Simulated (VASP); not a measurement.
Write the native input for VASP 6.6.1 that does the following.

| Item | Value |
| --- | --- |
| Task | work function |
| Functional | PBE |
| Potentials or basis | VASP PAW PBE potentials, release 64 (Ru_pv, Rh_pv) |
| Cutoff | 520 eV |
| k mesh | 14 × 14 × 1 |
| Occupations | methfessel-paxton, width 0.1 eV |
| Spin | no spin polarisation |
| Dipole correction | yes |
| Further INCAR settings | ALGO = Normal; EDIFF = 1e-06 |

The structure of RuRh (an interface model) lies in POSCAR:

```
RuRh                                    
1.0
    2.7193470000      0.0000000000      0.0000000000
   -1.3596735000      2.3550235400      0.0000000000
    0.0000000000      0.0000000000     27.8262814600
  Ru              Rh            
     4     4
Selective dynamics
Direct
     0.3333330000000032    0.6666669999999968    0.2156234899999987   F   F   F
     0.6666669999999968    0.3333330000000032    0.2906797906897805   T   T   T
     0.3333330000000032    0.6666669999999968    0.3675717427555910   T   T   T
     0.6666669999999968    0.3333330000000032    0.4436979981466562   T   T   T
     0.6666669999999968    0.3333330000000032    0.5327241218431401   T   T   T
     0.3333340000000007    0.6666659999999993    0.6122663947275030   T   T   T
     0.0000000000000000    0.0000000000000000    0.6914291880636887   T   T   T
     0.6666669999999968    0.3333330000000032    0.7688660708268300   T   T   T
```

The cell was built by a generator and needn't be a form met in nature.

The input as run:

INCAR

```
SYSTEM = RuRh
PREC     = Accurate       ! precision mode
ENCUT    = 520            ! plane-wave cutoff, eV
EDIFF    = 1E-6           ! SCF threshold, eV
ISMEAR   = 1              ! smearing method
SIGMA    = 0.1            ! smearing width, eV
LREAL    = .FALSE.        ! projectors in reciprocal space
LASPH    = .TRUE.         ! aspherical terms in the spheres
NELM     = 80             ! most SCF steps
ALGO     = Normal         ! electronic algorithm
ISIF     = 2              ! what is computed and relaxed
LWAVE    = .FALSE.        ! write WAVECAR
LCHARG   = .TRUE.         ! write CHGCAR
LDIPOL   = .TRUE.       
IDIPOL   = 3            
DIPOL    = 0.5 0.5 0.499
GGA      = PE             ! functional
LELF     = .TRUE.         ! ELF
LVHAR    = .TRUE.       
LVACPOTAV= .TRUE.
```

KPOINTS

```
Automatic mesh
0
G
  14 14 1
  0 0 0
```

Potentials or basis: VASP PAW PBE potentials, release 64 (Ru_pv, Rh_pv).

Command:

```bash
$ cat potpaw_PBE.64/Ru_pv/POTCAR potpaw_PBE.64/Rh_pv/POTCAR > POTCAR
$ mpirun -np 1 vasp_std > vasp.out
```

Results of the run:

```
Largest force                   : 0.046 eV/Å
Band gap on the k mesh          : none (metal or under the smearing width)
Work function of the upper face : 5.17 eV
Work function of the lower face : 5.04 eV
```

Wall time 7.8 min on 1 thread of Intel(R) Xeon(R) 6975P-C (Granite Rapids), on a shared host, peak memory 0.39 GiB.
